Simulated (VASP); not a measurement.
Output of a VASP run:

**OSZICAR**
```
       N       E                     dE             d eps       ncg     rms          rms(c)
DAV:   1    -0.130815198513E+02   -0.13082E+02   -0.10732E-04  1408   0.401E-02    0.105E-02
DAV:   2    -0.130814981883E+02    0.21663E-04   -0.99965E-05  1496   0.344E-02    0.530E-03
DAV:   3    -0.130814959583E+02    0.22300E-05   -0.13887E-05  1248   0.134E-02    0.213E-03
DAV:   4    -0.130814957146E+02    0.24372E-06   -0.32217E-06  1192   0.546E-03
   1 F= -.13081496E+02 E0= -.13083557E+02  d E =0.618506E-02
```

### OUTCAR
```
------------------------ aborting loop because EDIFF is reached ----------------------------------------
  FORCE on cell =-STRESS in cart. coord.  units (eV):
  Direction    XX          YY          ZZ          XY          YZ          ZX
  --------------------------------------------------------------------------------------
  Total       -1.3278760     -1.7475686     -0.2149986      0.2346150      0.1039635      0.2324694
  in kB       -2.5203245     -3.3169061     -0.4080698      0.4453021      0.1973240      0.4412296
  external PRESSURE =      -2.0817668 kB  Pullay stress =       0.0000000 kB
  volume of cell :      844.13
      direct lattice vectors                 reciprocal lattice vectors
     6.766559949  0.000000000  0.000000000     0.147785582 -0.132183440  0.000000000
     4.511040296  5.043496502  0.000000000     0.000000000  0.198275145  0.000000000
     0.000000000  0.000000000 24.735003634     0.000000000  0.000000000  0.040428537
 POSITION                                       TOTAL-FORCE (eV/Angst)
 -----------------------------------------------------------------------------------
      5.03529      2.25185      8.10063        -0.023273     -0.010408      0.003610
      8.43699      3.77314      9.32623         0.002743      0.001227      0.005179
      0.57856      0.25874     10.47951        -0.012864     -0.005753      0.019933
      3.97441      1.77741     11.73545        -0.000252     -0.000113      0.005940
      7.30319      3.26609     12.99955         0.000252      0.000113     -0.005940
     10.69904      4.78476     14.25549         0.012864      0.005753     -0.019933
      2.84061      1.27036     15.40878        -0.002743     -0.001227     -0.005179
      6.24231      2.79165     16.63437         0.023273      0.010408     -0.003610
 -----------------------------------------------------------------------------------
    total drift:                               -0.000000     -0.000000      0.000000
  FREE ENERGIE OF THE ION-ELECTRON SYSTEM (eV)
  ---------------------------------------------------
  free  energy   TOTEN  =       -13.0814957146 eV

  energy  without entropy=      -13.0876807774  energy(sigma->0) =      -13.08355740

 total charge

# of ion       s       p       d       tot
------------------------------------------
    1        2.106   5.815   0.127   8.047
    2        2.090   5.828   0.144   8.062
    3        2.086   5.829   0.158   8.073
    4        2.084   5.830   0.167   8.081
    5        2.084   5.830   0.167   8.081
    6        2.086   5.829   0.158   8.073
    7        2.090   5.828   0.144   8.062
    8        2.106   5.815   0.127   8.047
--------------------------------------------------
tot         16.732  46.603   1.191  64.526
```
(Selected blocks of OUTCAR.)

**POSCAR**
```
Ca(210) slab
1
    6.7665599489     0.0000000000     0.0000000000
    4.5110402959     5.0434965017     0.0000000000
    0.0000000000     0.0000000000    24.7350036342
Ca
8
Direct
  0.4464859240   0.4464859240   0.3274966059
  0.7481196180   0.7481196180   0.3770457253
  0.0513017024   0.0513017024   0.4236714371
  0.3524159337   0.3524159337   0.4744472389
  0.6475840663   0.6475840663   0.5255527611
  0.9486982976   0.9486982976   0.5763285629
  0.2518803820   0.2518803820   0.6229542747
  0.5535140760   0.5535140760   0.6725033941
```

Question: Reconstruct the remaining input files.

Answer: Several could match; the one computed here: the input of the run itself, PBE GGA, plane waves, VASP's PBE PAW potentials (set 64).

**KPOINTS**
```
Automatic mesh
0
Gamma
6 6 1
0 0 0
```

INCAR:
```
LCHARG  =  .FALSE.
LVHAR  =  .TRUE.
ENCUT  =  400   ! plane-wave cut-off (eV)
LORBIT  =  11   ! lm-projected
NELM  =  100
DIPOL  =  0.5 0.5 0.5
SIGMA  =  0.1   ! width (eV)
PREC  =  Normal
ALGO  =  Normal   ! blocked Davidson
LASPH  =  .TRUE.   ! aspherical one-centre terms
LDIPOL  =  .TRUE.
ISMEAR  =  1
SYSTEM  =  Ca(210) slab
LWAVE  =  .FALSE.
LREAL  =  .FALSE.   ! projection in real space or not
IDIPOL  =  3
EDIFF  =  1E-6   ! SCF stop (eV)
NELMIN  =  4
GGA  =  PE
```

POTCAR, in this order: Ca_sv (PBE.64 set). Program: vasp_std. Read from the step before: WAVECAR.

The cell is a thin slab with vacuum, built from Ca (fcc): (210) face.
